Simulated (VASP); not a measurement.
Level of theory: PBE GGA, VASP's PBE PAW potentials (set 64) (plane waves; VASP).

Input for VASP

### POSCAR
```
SnS2
1
    3.6114230000     0.0000000000     0.0000000000
   -1.8057120000     3.1275840000     0.0000000000
    0.0000000000     0.0000000000    16.9362990000
Sn S
1 2
Direct
  0.0000000000   0.0000000000   0.5000000000
  0.3333330000   0.6666670000   0.5866870000
  0.6666670000   0.3333330000   0.4133130000
```

KPOINTS:
```
Automatic mesh
0
gamma
  11 11 1
0 0 0
```

### INCAR
```
! general
SYSTEM  = SnS2
PREC    = Accurate
ENCUT   = 300   ! plane-wave cut-off (eV)
LREAL   = .FALSE.   ! projection in real space or not
LASPH   = .TRUE.   ! aspherical one-centre terms

! electronic loop
EDIFF   = 1E-6   ! SCF stop (eV)
NELM    = 100   ! most electronic steps
ALGO    = Normal   ! blocked Davidson
LMAXMIX = 4   ! l cut-off of mixed one-centre charges

! smearing
ISMEAR  = -1   ! Fermi-Dirac
SIGMA   = 0.05   ! width (eV)

! functional
GGA     = PE   ! PBE

! ions
ISIF    = 2   ! forces and stress, cell fixed

! output
LWAVE   = .FALSE.
LCHARG  = .FALSE.
```

POTCAR, in this order: Sn_d S (PBE.64 set). Program: vasp_std.

The run wrote:

### OSZICAR
```
       N       E                     dE             d eps       ncg     rms          rms(c)
DAV:   1     0.159718265894E+03    0.15972E+03   -0.96318E+03   656   0.919E+02
DAV:   2     0.176774261517E+01   -0.15795E+03   -0.15590E+03   730   0.248E+02
DAV:   3    -0.133174003744E+02   -0.15085E+02   -0.15061E+02   690   0.932E+01
DAV:   4    -0.136688046750E+02   -0.35140E+00   -0.35125E+00   788   0.154E+01
DAV:   5    -0.136763296972E+02   -0.75250E-02   -0.75248E-02   862   0.196E+00    0.901E+00
DAV:   6    -0.131834682688E+02    0.49286E+00   -0.11858E+00   788   0.123E+01    0.651E+00
DAV:   7    -0.131631282584E+02    0.20340E-01   -0.51614E-01   768   0.512E+00    0.926E-01
DAV:   8    -0.131489812630E+02    0.14147E-01   -0.85754E-02   749   0.310E+00    0.691E-01
DAV:   9    -0.131494336010E+02   -0.45234E-03   -0.46710E-03   752   0.465E-01    0.167E-01
DAV:  10    -0.131494497894E+02   -0.16188E-04   -0.55669E-04   847   0.273E-01    0.993E-02
DAV:  11    -0.131495013756E+02   -0.51586E-04   -0.11828E-04   710   0.732E-02    0.337E-02
DAV:  12    -0.131495247918E+02   -0.23416E-04   -0.11661E-05   840   0.294E-02    0.203E-02
DAV:  13    -0.131495710712E+02   -0.46279E-04   -0.14101E-05   616   0.268E-02    0.105E-02
DAV:  14    -0.131495974432E+02   -0.26372E-04   -0.27186E-06   648   0.994E-03    0.515E-03
DAV:  15    -0.131496425918E+02   -0.45149E-04   -0.11747E-05   632   0.160E-02    0.846E-03
DAV:  16    -0.131496457558E+02   -0.31640E-05   -0.28371E-07   624   0.721E-03    0.507E-03
DAV:  17    -0.131496650836E+02   -0.19328E-04   -0.95736E-07   534   0.580E-03    0.365E-03
DAV:  18    -0.131496685255E+02   -0.34419E-05   -0.93381E-08   607   0.265E-03    0.227E-03
DAV:  19    -0.131496731141E+02   -0.45886E-05   -0.13790E-07   507   0.175E-03    0.110E-03
DAV:  20    -0.131496738099E+02   -0.69575E-06   -0.15588E-08   558   0.786E-04
   1 F= -.13149674E+02 E0= -.13149674E+02  d E =-.109422E-07
```

File OUTCAR:
```
------------------------ aborting loop because EDIFF is reached ----------------------------------------
  FORCE on cell =-STRESS in cart. coord.  units (eV):
  Direction    XX          YY          ZZ          XY          YZ          ZX
  --------------------------------------------------------------------------------------
  Total        2.0839511      2.0839510      1.2079969     -0.0000003     -0.0000000     -0.0000000
  in kB       17.4538908     17.4538901     10.1174375     -0.0000028     -0.0000000     -0.0000000
  external PRESSURE =      15.0084061 kB  Pullay stress =       0.0000000 kB
  volume of cell :      191.30
      direct lattice vectors                 reciprocal lattice vectors
     3.611423000  0.000000000  0.000000000     0.276899161  0.159867853  0.000000000
    -1.805712000  3.127584000  0.000000000     0.000000000  0.319735617  0.000000000
     0.000000000  0.000000000 16.936299000     0.000000000  0.000000000  0.059044777
  FREE ENERGIE OF THE ION-ELECTRON SYSTEM (eV)
  ---------------------------------------------------
  free  energy   TOTEN  =       -13.1496738099 eV

  energy  without entropy=      -13.1496737989  energy(sigma->0) =      -13.14967380
```
(Selected blocks of OUTCAR.)

OUTCAR:
```
 val. band max:       -2.7197562544   @ k =   0.0909   0.0000   0.0000

 cond. band min:      -1.0167929221   @ k =   0.4545  -0.0000   0.0000


 Fermi energy:        -1.8477173119

 k-point     1 :       0.0000    0.0000    0.0000
  band No.  band energies     occupation
      1     -23.4846      2.00000
      2     -23.4846      2.00000
      3     -23.4334      2.00000
      4     -23.4042      2.00000
      5     -23.4042      2.00000
      6     -16.4264      2.00000
      7     -14.5642      2.00000
      8      -7.7032      2.00000
      9      -3.6866      2.00000
     10      -3.1994      2.00000
     11      -3.1994      2.00000
     12      -2.7939      2.00000
     13      -2.7939      2.00000
     14      -0.0140      0.00000
     15       1.2442      0.00000
     16       2.8697      0.00000
     17       2.8697      0.00000

 k-point     2 :       0.0909    0.0000    0.0000
  band No.  band energies     occupation
      1     -23.4903      2.00000
      2     -23.4788      2.00000
      3     -23.4290      2.00000
      4     -23.4083      2.00000
      5     -23.4039      2.00000
      6     -16.3304      2.00000
      7     -14.4906      2.00000
      8      -7.7154      2.00000
      9      -3.9081      2.00000
     10      -3.6281      2.00000
     11      -3.4730      2.00000
     12      -3.1658      2.00000
     13      -2.7198      2.00000
     14       0.3248      0.00000
     15       1.7207      0.00000
     16       2.6895      0.00000
     17       3.0877      0.00000

 k-point     3 :       0.1818   -0.0000    0.0000
  band No.  band energies     occupation
      1     -23.5076      2.00000
      2     -23.4651      2.00000
      3     -23.4226      2.00000
      4     -23.4121      2.00000
      5     -23.4018      2.00000
      6     -16.0480      2.00000
      7     -14.2897      2.00000
      8      -7.8299      2.00000
      9      -5.1042      2.00000
     10      -3.9733      2.00000
     11      -3.9645      2.00000
...
```

At this cut-off the stress carries a Pulay error, which pulls relaxed volumes low. The cell holds a wide vacuum, so values per volume refer to the whole cell. Unless said otherwise, spin-orbit coupling is left out, though it shifts the bands of the heavy elements here.

The cell is a sheet with vacuum, built from a generated structure.
